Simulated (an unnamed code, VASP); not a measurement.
# ZnSe in two plane-wave programs, part 2 of 3

One calculation is typed for both programs; each brings its own data sets. How far apart do they land? The cell is taken from a series of runs on this material, whose earlier steps may have relaxed, scaled, displaced or heated it; both programs get it as it stands.

VASP 6.6.1 and the unnamed code.

So far: Set-up; VASP: zone-centre phonons, LDA.

## Step 2: VASP: zone-centre phonons, LDA (continued)

Level of this step: LDA; plane waves and PAW (Zn, Se) (VASP).

From OUTCAR (step 2):

```text
ion  position               nearest neighbor table
   1  0.000  0.000  0.000-   5 2.41   6 2.41   7 2.41   8 2.41
   2  0.500  0.500  0.000-   5 2.41   6 2.41   7 2.41   8 2.41
   3  0.500  0.000  0.500-   5 2.41   6 2.41   7 2.41   8 2.41
   4  0.000  0.500  0.500-   5 2.41   6 2.41   7 2.41   8 2.41
   5  0.250  0.250  0.250-   1 2.41   2 2.41   3 2.41   4 2.41
   6  0.750  0.750  0.250-   1 2.41   2 2.41   3 2.41   4 2.41
   7  0.750  0.250  0.750-   1 2.41   2 2.41   3 2.41   4 2.41
   8  0.250  0.750  0.750-   1 2.41   2 2.41   3 2.41   4 2.41

  LATTYP: Found a simple cubic cell.
 ALAT       =     5.5672895205

 Subroutine GETGRP returns: Found 24 space group operations
 (whereof 24 operations were pure point group operations)

The static configuration has the point symmetry T_d .

 Found     20 irreducible k-points:

   k-points           NKPTS =     20   k-points in BZ     NKDIM =     20   number of bands    NBANDS=     44

   dimension x,y,z NGX =    42 NGY =   42 NGZ =   42
   dimension x,y,z NGXF=    84 NGYF=   84 NGZF=   84

   ENCUT  =  500.0 eV  36.75 Ry    6.06 a.u.  10.15 10.15 10.15*2*pi/ulx,y,z

   NELECT =      72.0000    total number of electrons

 k-points in reciprocal lattice and weights: Automatic mesh
   0.00000000  0.00000000  0.00000000       0.005
   0.16666667  0.00000000  0.00000000       0.028
   0.33333333  0.00000000  0.00000000       0.028
   0.50000000  0.00000000  0.00000000       0.014
   0.16666667  0.16666667  0.00000000       0.056
   0.33333333  0.16666667  0.00000000       0.111
   0.50000000  0.16666667  0.00000000       0.056
   0.33333333  0.33333333  0.00000000       0.056
   0.50000000  0.33333333  0.00000000       0.056
[...]
0.50000000  0.50000000  0.33333333       0.028
   0.50000000  0.50000000  0.50000000       0.005

 average (electrostatic) potential at core
       1 -37.8574       2 -37.8574       3 -37.8574       4 -37.8574       5 -61.8069
       6 -61.8069       7 -61.8069       8 -61.8069

  Total        0.4026240      0.4026240      0.4026240     -0.0000000     -0.0000000     -0.0000000
  in kB        3.7383402      3.7383402      3.7383402     -0.0000000     -0.0000000     -0.0000000
  external PRESSURE =       3.7383402 kB  Pullay stress =       0.0000000 kB

  energy-cutoff  :      500.00
  volume of cell :      172.56
      direct lattice vectors                 reciprocal lattice vectors
     5.567289521  0.000000000  0.000000000     0.179620621  0.000000000  0.000000000
     0.000000000  5.567289521  0.000000000     0.000000000  0.179620621  0.000000000
     0.000000000  0.000000000  5.567289521     0.000000000  0.000000000  0.179620621

 POSITION                                       TOTAL-FORCE (eV/Angst)
 -----------------------------------------------------------------------------------
      0.00000      0.00000      0.00000        -0.000000      0.000000      0.000000
[...]
1 f  =    6.796323 THz    42.702556 2PiTHz  226.700928 cm-1    28.107320 meV
             X         Y         Z           dx          dy          dz
      0.000000  0.000000  0.000000     0.214503    0.158988   -0.134069
      2.783645  2.783645  0.000000    -0.171314   -0.226625    0.134069
      2.783645  0.000000  2.783645     0.171314   -0.158988   -0.197346
      0.000000  2.783645  2.783645    -0.214503    0.226625    0.197346
      1.391822  1.391822  1.391822     0.235517   -0.062836   -0.455291
      4.175467  4.175467  1.391822    -0.155680    0.011856    0.455291
      4.175467  1.391822  4.175467     0.155680    0.062836   -0.000120
      1.391822  4.175467  4.175467    -0.235517   -0.011856    0.000120

   2 f  =    6.796323 THz    42.702556 2PiTHz  226.700928 cm-1    28.107320 meV
             X         Y         Z           dx          dy          dz
      0.000000  0.000000  0.000000     0.097059    0.004505    0.357220
      2.783645  2.783645  0.000000    -0.090427   -0.191293   -0.357220
      2.783645  0.000000  2.783645     0.090427   -0.004505    0.164619
      0.000000  2.783645  2.783645    -0.097059    0.191293   -0.164619
      1.391822  1.391822  1.391822    -0.197744   -0.117585   -0.226211
      4.175467  4.175467  1.391822     0.418225    0.109757    0.226211
      4.175467  1.391822  4.175467    -0.418225    0.117585    0.004906
      1.391822  4.175467  4.175467     0.197744   -0.109757   -0.004906

   3 f  =    6.796323 THz    42.702556 2PiTHz  226.700928 cm-1    28.107320 meV
             X         Y         Z           dx          dy          dz
      0.000000  0.000000  0.000000    -0.126628   -0.083370   -0.228133
      2.783645  2.783645  0.000000    -0.147010   -0.178943    0.228133
      2.783645  0.000000  2.783645     0.147010    0.083370    0.283292
      0.000000  2.783645  2.783645     0.126628    0.178943   -0.283292
      1.391822  1.391822  1.391822     0.122260    0.463336   -0.068436
      4.175467  4.175467  1.391822     0.187369   -0.140339    0.068436
      4.175467  1.391822  4.175467    -0.187369   -0.463336    0.044376
      1.391822  4.175467  4.175467    -0.122260    0.140339   -0.044376

   4 f  =    6.796323 THz    42.702556 2PiTHz  226.700928 cm-1    28.107320 meV
             X         Y         Z           dx          dy          dz
      0.000000  0.000000  0.000000    -0.203938    0.220981    0.010212
      2.783645  2.783645  0.000000     0.261687   -0.222268   -0.010212
      2.783645  0.000000  2.783645    -0.261687   -0.220981   -0.022500
      0.000000  2.783645  2.783645     0.203938    0.222268    0.022500
      1.391822  1.391822  1.391822     0.008012   -0.053388    0.013207
      4.175467  4.175467  1.391822    -0.006493   -0.014776   -0.013207
      4.175467  1.391822  4.175467     0.006493    0.053388    0.536408
      1.391822  4.175467  4.175467    -0.008012    0.014776   -0.536408

   5 f  =    6.796323 THz    42.702556 2PiTHz  226.700928 cm-1    28.107320 meV
             X         Y         Z           dx          dy          dz
      0.000000  0.000000  0.000000    -0.196413    0.276449    0.063622
      2.783645  2.783645  0.000000    -0.256184    0.155359   -0.063622
      2.783645  0.000000  2.783645     0.256184   -0.276449    0.009987
      0.000000  2.783645  2.783645     0.196413   -0.155359   -0.009987
      1.391822  1.391822  1.391822    -0.298292    0.235463   -0.106743
      4.175467  4.175467  1.391822    -0.211405    0.298774    0.106743
      4.175467  1.391822  4.175467     0.211405   -0.235463    0.036190
      1.391822  4.175467  4.175467     0.298292   -0.298774   -0.036190

   6 f  =    6.796323 THz    42.702556 2PiTHz  226.700928 cm-1    28.107320 meV
             X         Y         Z           dx          dy          dz
      0.000000  0.000000  0.000000     0.239334    0.226742   -0.084494
      2.783645  2.783645  0.000000     0.125175    0.124116    0.084494
      2.783645  0.000000  2.783645    -0.125175   -0.226742    0.249021
      0.000000  2.783645  2.783645    -0.239334   -0.124116   -0.249021
      1.391822  1.391822  1.391822    -0.304175   -0.018292   -0.127945
      4.175467  4.175467  1.391822    -0.109971   -0.411967    0.127945
      4.175467  1.391822  4.175467     0.109971    0.018292   -0.006807
      1.391822  4.175467  4.175467     0.304175    0.411967    0.006807

   7 f  =    6.636242 THz    41.696735 2PiTHz  221.361190 cm-1    27.445277 meV
             X         Y         Z           dx          dy          dz
      0.000000  0.000000  0.000000     0.105755    0.355873    0.013822
      2.783645  2.783645  0.000000     0.105755    0.355873    0.013822
      2.783645  0.000000  2.783645     0.105755    0.355873    0.013822
      0.000000  2.783645  2.783645     0.105755    0.355873    0.013822
      1.391822  1.391822  1.391822    -0.095257   -0.320547   -0.012450
      4.175467  4.175467  1.391822    -0.095257   -0.320547   -0.012450
      4.175467  1.391822  4.175467    -0.095257   -0.320547   -0.012450
      1.391822  4.175467  4.175467    -0.095257   -0.320547   -0.012450

   8 f  =    6.636242 THz    41.696735 2PiTHz  221.361190 cm-1    27.445277 meV
             X         Y         Z           dx          dy          dz
      0.000000  0.000000  0.000000     0.005125    0.012897   -0.371252
      2.783645  2.783645  0.000000     0.005125    0.012897   -0.371252
      2.783645  0.000000  2.783645     0.005125    0.012897   -0.371252
      0.000000  2.783645  2.783645     0.005125    0.012897   -0.371252
      1.391822  1.391822  1.391822    -0.004616   -0.011617    0.334400
      4.175467  4.175467  1.391822    -0.004616   -0.011617    0.334400
      4.175467  1.391822  4.175467    -0.004616   -0.011617    0.334400
      1.391822  4.175467  4.175467    -0.004616   -0.011617    0.334400

   9 f  =    6.636242 THz    41.696735 2PiTHz  221.361190 cm-1    27.445277 meV
             X         Y         Z           dx          dy          dz
      0.000000  0.000000  0.000000     0.356104   -0.105872    0.001238
      2.783645  2.783645  0.000000     0.356104   -0.105872    0.001238
      2.783645  0.000000  2.783645     0.356104   -0.105872    0.001238
      0.000000  2.783645  2.783645     0.356104   -0.105872    0.001238
      1.391822  1.391822  1.391822    -0.320755    0.095363   -0.001115
      4.175467  4.175467  1.391822    -0.320755    0.095363   -0.001115
      4.175467  1.391822  4.175467    -0.320755    0.095363   -0.001115
      1.391822  4.175467  4.175467    -0.320755    0.095363   -0.001115

  10 f  =    6.281867 THz    39.470137 2PiTHz  209.540543 cm-1    25.979705 meV
             X         Y         Z           dx          dy          dz
      0.000000  0.000000  0.000000    -0.274908    0.086617   -0.408562
      2.783645  2.783645  0.000000     0.274908   -0.086617   -0.408562
      2.783645  0.000000  2.783645     0.274908    0.086617    0.408562
      0.000000  2.783645  2.783645    -0.274908   -0.086617    0.408562
      1.391822  1.391822  1.391822     0.000000    0.000000   -0.000000
      4.175467  4.175467  1.391822    -0.000000   -0.000000    0.000000
      4.175467  1.391822  4.175467    -0.000000    0.000000   -0.000000
      1.391822  4.175467  4.175467     0.000000   -0.000000   -0.000000

  11 f  =    6.281867 THz    39.470137 2PiTHz  209.540543 cm-1    25.979705 meV
             X         Y         Z           dx          dy          dz
      0.000000  0.000000  0.000000    -0.083477   -0.490654   -0.047852
      2.783645  2.783645  0.000000     0.083477    0.490654   -0.047852
      2.783645  0.000000  2.783645     0.083477   -0.490654    0.047852
      0.000000  2.783645  2.783645    -0.083477    0.490654    0.047852
    [... 145 further lines ...]
      4.175467  1.391822  4.175467    -0.009787   -0.037251   -0.369509
      1.391822  4.175467  4.175467    -0.009787   -0.037251   -0.369509

 MACROSCOPIC STATIC DIELECTRIC TENSOR IONIC CONTRIBUTION
 ------------------------------------------------------
           2.535463    -0.000000    -0.000000
          -0.000000     2.535463    -0.000000
          -0.000000    -0.000000     2.535463
 ------------------------------------------------------

 ELASTIC MODULI CONTR FROM IONIC RELAXATION (kBar)
 Direction    XX          YY          ZZ          XY          YZ          ZX
 --------------------------------------------------------------------------------
 XX          -0.0000     -0.0000     -0.0000     -0.0000     -0.0000     -0.0000
 YY          -0.0000     -0.0000     -0.0000     -0.0000     -0.0000     -0.0000
 ZZ          -0.0000     -0.0000     -0.0000     -0.0000     -0.0000     -0.0000
 XY          -0.0000     -0.0000     -0.0000   -231.0496      0.0000      0.0000
 YZ          -0.0000     -0.0000     -0.0000      0.0000   -231.0496      0.0000
 ZX          -0.0000     -0.0000     -0.0000      0.0000      0.0000   -231.0496
 --------------------------------------------------------------------------------

 PIEZOELECTRIC TENSOR IONIC CONTR  for field in x, y, z        (C/m^2)
          XX          YY          ZZ          XY          YZ          ZX
  --------------------------------------------------------------------------------
  x     0.00000     0.00000     0.00000    -0.00000     0.72020    -0.00000
  y     0.00000     0.00000     0.00000    -0.00000    -0.00000     0.72020
  z     0.00000     0.00000     0.00000     0.72020    -0.00000    -0.00000
```

The dielectric response converges more slowly with the mesh than energies do, so tensor and charges may still move on a finer one.

(Part 2 of 3 ends here.)

[Lines on the potential files, build, host, timing and source positions are cut from VASP's logs without a mark.]

[Logs are printed without paths, hosts, clocks, repeated set-up lines and the standing remarks that a program may print on its own settings, such as how far it seeks lower states.]

[Hosts, paths, dates, database ids (printed as entryN), source tags and the programs' standing remarks are cut or masked in the printed files.]

[VASP runs that did not converge can be left out without a line of their own.]
